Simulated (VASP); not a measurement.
Wanted: the native input for a VASP 6.6.1 run.

- Task: single point
- Functional: PBE
- Potentials or basis: VASP PAW PBE potentials, release 64 (Sn_d, Li_sv, Pd)
- Cutoff: 520 eV
- k mesh: 4 × 4 × 1
- Occupations: fermi-dirac, width 0.05 eV
- Spin: no spin polarisation
- Dipole correction: no
- Further INCAR settings: ALGO = Fast; EDIFF = 1e-07; NBANDS = 47

The structure of LiSnPd2 lies in POSCAR:

```
LiSnPd2
1.0
    4.4285660000      0.0000000000      0.0000000000
    2.3774280000      3.8746490000      0.0000000000
    0.0000000000      0.0000000000     18.7944270000
Sn Li Pd
2 2 4
Direct
    0.8802805914      0.9126326023      0.0672366867
    0.6209699327      0.5426943189      0.2539817255
    0.2477713862      0.2121990921      0.1573475478
    0.8790819370      0.9114722392      0.3547024339
    0.5223304641      0.5624326229      0.1090966487
    0.2495183037      0.2197840372      0.3076290647
    0.2118911988      0.1972134766      0.0255132013
    0.9247910259      0.8716095316      0.2081102552
```

The cell was built by a generator and needn't be a form met in nature.

These files were run (other wordings do the same):

INCAR

```
SYSTEM = LiSnPd2
PREC = Accurate
ENCUT = 520
EDIFF = 1E-7
ISMEAR = -1
SIGMA = 0.05
LREAL = .False.
LASPH = .True.
NELM = 100
ALGO = Fast
ISIF = 2
LWAVE = .False.
LCHARG = .False.
GGA = PE
NBANDS = 47
```

KPOINTS

```
regular mesh
0
Gamma
  4 4 1
  0 0 0
```

Potentials or basis: VASP PAW PBE potentials, release 64 (Sn_d, Li_sv, Pd).

The run is started by

```sh
$ cat potpaw_PBE.64/Sn_d/POTCAR potpaw_PBE.64/Li_sv/POTCAR potpaw_PBE.64/Pd/POTCAR > POTCAR
$ mpirun -np 1 vasp_std > vasp.out
```

Results of the run:

* Largest force: 2.003 eV/Å
* Band gap on the k mesh: none (metal or under the smearing width)

Caveat: the k mesh is coarse (spacing up to 0.42 Å⁻¹), so the values aren't converged.

Wall time 16 min on 1 thread of Intel(R) Xeon(R) Platinum 8488C (Sapphire Rapids), with other jobs on the host, peak memory 0.48 GiB.
